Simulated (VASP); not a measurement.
# VASP 6.6.1 run: CaO

INCAR

```
ENCUT = 520
EDIFF = 1E-7
LCHARG = .FALSE.
AMIX = 0.1
METAGGA = MS2
NSW = 0
PREC = Accurate
LASPH = .TRUE.
LREAL = .FALSE.
SIGMA = 0.02
LWAVE = .FALSE.
ISIF = 2
ISPIN = 2
NELM = 94
MAGMOM = 1 1
IMIX = 1
ISMEAR = -1
NBANDS = 15
IBRION = -1
```

KPOINTS

```
KPOINTS created by Atomic Simulation Environment
0
Gamma
10 10 10
0 0 0
```

POSCAR

```
Ca O
 1.0000000000000000
     0.0000000000000000    2.4934521181000000    2.4934521181000000
     2.4934521181000000    0.0000000000000000    2.4934521181000000
     2.4934521181000000    2.4934521181000000    0.0000000000000000
 Ca  O
   1   1
Cartesian
  0.0000000000000000  0.0000000000000000  0.0000000000000000
  2.4934521181000004  2.4934521181000004  2.4934521181000004
```

The recommended PBE PAW datasets give the neutral cell 16 valence electrons.

Command

```
mpirun -np 1 vasp_std
```

Predict the outcome of this run.

It didn't converge.

OSZICAR

```
N       E                     dE             d eps       ncg     rms          rms(c)
DAV:   1     0.105643649643E+03    0.10564E+03   -0.80633E+03  2820   0.103E+03
DAV:   2    -0.243533630134E+02   -0.13000E+03   -0.12147E+03  3584   0.278E+02
DAV:   3    -0.297573018414E+02   -0.54039E+01   -0.53311E+01  3592   0.587E+01
DAV:   4    -0.298725711329E+02   -0.11527E+00   -0.11514E+00  3206   0.857E+00
DAV:   5    -0.298746777119E+02   -0.21066E-02   -0.21064E-02  3302   0.972E-01    0.956E+00
DAV:   6    -0.209232653191E+02    0.89514E+01   -0.90302E+00  3550   0.268E+01    0.842E+00
DAV:   7    -0.203627021577E+02    0.56056E+00   -0.11796E+00  3572   0.113E+01    0.595E+00
DAV:   8    -0.203216855029E+02    0.41017E-01   -0.24062E-01  3716   0.487E+00    0.449E+00
DAV:   9    -0.202977044722E+02    0.23981E-01   -0.10097E-01  3730   0.281E+00    0.356E+00
DAV:  10    -0.203090321630E+02   -0.11328E-01   -0.49127E-02  3632   0.194E+00    0.298E+00
...
DAV:  86    -0.204280475174E+02    0.18307E-05   -0.17495E-08  1837   0.109E-03    0.305E-03
DAV:  87    -0.204280458204E+02    0.16971E-05   -0.14775E-08  1592   0.100E-03    0.281E-03
DAV:  88    -0.204280442450E+02    0.15754E-05   -0.12907E-08  1697   0.928E-04    0.258E-03
DAV:  89    -0.204280427854E+02    0.14596E-05   -0.10884E-08  1578   0.857E-04    0.237E-03
DAV:  90    -0.204280414309E+02    0.13544E-05   -0.94872E-09  1571   0.792E-04    0.218E-03
DAV:  91    -0.204280401766E+02    0.12543E-05   -0.79919E-09  1550   0.731E-04    0.201E-03
DAV:  92    -0.204280390132E+02    0.11635E-05   -0.69597E-09  1431   0.676E-04    0.184E-03
DAV:  93    -0.204280379362E+02    0.10770E-05   -0.58603E-09  1424   0.624E-04    0.170E-03
DAV:  94    -0.204280369374E+02    0.99880E-06   -0.50990E-09  1571   0.577E-04
   1 F= -.20428037E+02 E0= -.20428037E+02  d E =-.264993E-12  mag=    -0.0000
```

Standard output (part)

```
POSCAR found type information on POSCAR CaO
 POSCAR found :  2 types and       2 ions
 LDA part: xc-table for (None), standard interpolation
 POSCAR, INCAR and KPOINTS ok, starting setup
 WAVECAR not read
 entering main loop
|     The electronic self-consistency was not achieved in the given           |
|     number of steps (NELM). The forces and other quantities evaluated       |
|     might not be reliable so examine the results carefully. If you find     |
|     spurious results, we suggest increasing NELM, if you were close to      |
|     convergence or switching to a different ALGO or adjusting the           |
|     density mixing parameters otherwise.                                    |
```

Cost: the VASP run behind this (2 atoms in its input) lasted 13 min of wall time on one MPI rank of Intel Xeon Platinum 8488C. The host was shared with other jobs, which can slow a run.
